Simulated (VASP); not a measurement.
Data:

```
CELL_PARAMETERS angstrom
      0.00000     1.70948     1.70948
      1.70948     0.00000     1.70948
      1.70948     1.70948     0.00000
ATOMIC_POSITIONS crystal
  Ni 0.00000 0.00000 0.00000
```
Starting moments (μB, in the order of the record's atoms Ni): 0.6.

Method: LDA (Ceperley-Alder, Perdew-Zunger), VASP's LDA PAW potentials (set 64) (plane waves; VASP 6.6.1). Numerical set-up: 480 eV cut-off, 22×22×22 Γ-centred mesh, first-order Methfessel-Paxton smearing of 0.10 eV, potentials Ni.

Stress in GPa, positive for a compressed cell; the cube axes lie along x, y and z, and the ions stay on their sites.

```tsv
strain	σxx	σyy	σzz
none	0.75	0.75	0.75
εxx = +0.5 %, εyy = +0.5 %	-1.90	-1.90	-1.29
εxx = -0.5 %, εyy = -0.5 %	3.57	3.57	2.89
εxx = +1.0 %, εyy = +1.0 %	-4.40	-4.40	-3.23
εxx = -1.0 %, εyy = -1.0 %	6.57	6.57	5.14
εxx = +1.5 %, εyy = +1.5 %	-6.78	-6.78	-5.08
εxx = -1.5 %, εyy = -1.5 %	9.77	9.77	7.49
εxx = +2.0 %, εyy = +2.0 %	-9.05	-9.05	-6.84
εxx = -2.0 %, εyy = -2.0 %	13.16	13.16	9.95
```

### Question
Fit C11 and C12 to these rows, and predict the stress for εxx = -3.0 %, εyy = -3.0 %.

### Answer
Least squares on Δσ_i = −C11 ε_i − C12 (ε_j + ε_k) over all components shown gives C11 = 343 GPa and C12 = 210 GPa, and so σxx, σyy, σzz = 17.34, 17.34, 13.33 GPa. The run gave 20.60, 20.60, 15.23 GPa; the difference holds the non-linear terms and numerical noise.

Left out are shears, moved atoms, failed runs and, from the fit, strains over 2.5 %.

The compound is Ni in the fcc structure. The spin order is the one that the start imposed; others were not tried in this run.
